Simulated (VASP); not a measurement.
Level of theory: PBE GGA, VASP's PBE PAW potentials (set 64) (plane waves; VASP).

VASP ran on this input.

### INCAR
```
SYSTEM = TlBr
PREC = Accurate
ENCUT = 400
EDIFF = 1E-6
NELM = 100
ALGO = Normal
LREAL = .FALSE.
LASPH = .TRUE.
ISMEAR = 0
SIGMA = 0.05
GGA = PE
LMAXMIX = 4
LWAVE = .FALSE.
LCHARG = .FALSE.
ISIF = 2
NELECT = 20.5
```

KPOINTS:
```
Automatic mesh
0
G
 6 6 6
```

### POSCAR
```
TlBr
1.0
  3.9900000000   0.0000000000   0.0000000000
  0.0000000000   3.9900000000   0.0000000000
  0.0000000000   0.0000000000   3.9900000000
Tl Br
1 1
Cart
  0.0000000000   0.0000000000   0.0000000000
  1.9950000000   1.9950000000   1.9950000000
```

POTCAR, in this order: Tl_d Br (PBE.64 set). Program: vasp_std.

Output

OSZICAR:
```
       N       E                     dE             d eps       ncg     rms          rms(c)
DAV:   1     0.865667440721E+02    0.86567E+02   -0.87916E+03   600   0.101E+03
DAV:   2    -0.128333664368E-01   -0.86580E+02   -0.84785E+02   680   0.219E+02
DAV:   3    -0.324685880944E+01   -0.32340E+01   -0.32233E+01   638   0.384E+01
DAV:   4    -0.326347275695E+01   -0.16614E-01   -0.16613E-01   680   0.347E+00
DAV:   5    -0.326363962429E+01   -0.16687E-03   -0.16687E-03   638   0.322E-01    0.481E+00
DAV:   6    -0.306842870752E+01    0.19521E+00   -0.53983E-01   572   0.339E+00    0.250E+00
DAV:   7    -0.305956952592E+01    0.88592E-02   -0.10183E-01   566   0.163E+00    0.910E-01
DAV:   8    -0.305869675085E+01    0.87278E-03   -0.68477E-03   608   0.571E-01    0.197E-01
DAV:   9    -0.305864588662E+01    0.50864E-04   -0.43982E-04   632   0.160E-01    0.403E-02
DAV:  10    -0.305867318912E+01   -0.27303E-04   -0.96139E-05   614   0.531E-02    0.200E-02
DAV:  11    -0.305868019972E+01   -0.70106E-05   -0.15541E-05   566   0.365E-02    0.421E-03
DAV:  12    -0.305868007680E+01    0.12292E-06   -0.71869E-07   310   0.747E-03
   1 F= -.30586801E+01 E0= -.30577560E+01  d E =-.184811E-02
```

**OUTCAR**
```
------------------------ aborting loop because EDIFF is reached ----------------------------------------
  FORCE on cell =-STRESS in cart. coord.  units (eV):
  Direction    XX          YY          ZZ          XY          YZ          ZX
  --------------------------------------------------------------------------------------
  Total        4.5380977      4.5380977      4.5380977      0.0000000      0.0000000      0.0000000
  in kB      114.4631608    114.4631608    114.4631608      0.0000000      0.0000000      0.0000000
  external PRESSURE =     114.4631608 kB  Pullay stress =       0.0000000 kB
  volume of cell :       63.52
      direct lattice vectors                 reciprocal lattice vectors
     3.990000000  0.000000000  0.000000000     0.250626566  0.000000000  0.000000000
     0.000000000  3.990000000  0.000000000     0.000000000  0.250626566  0.000000000
     0.000000000  0.000000000  3.990000000     0.000000000  0.000000000  0.250626566
  FREE ENERGIE OF THE ION-ELECTRON SYSTEM (eV)
  ---------------------------------------------------
  free  energy   TOTEN  =        -3.0586800768 eV

  energy  without entropy=       -3.0568319679  energy(sigma->0) =       -3.05775602
```
(Selected blocks of OUTCAR.)

The cell is charged, with a uniform compensating background.

The compound is TlBr in the CsCl type structure. The cell was not relaxed at this level. The run is one of a series of settings (NELECT = 20.5 against the base run), some of them coarse on purpose.
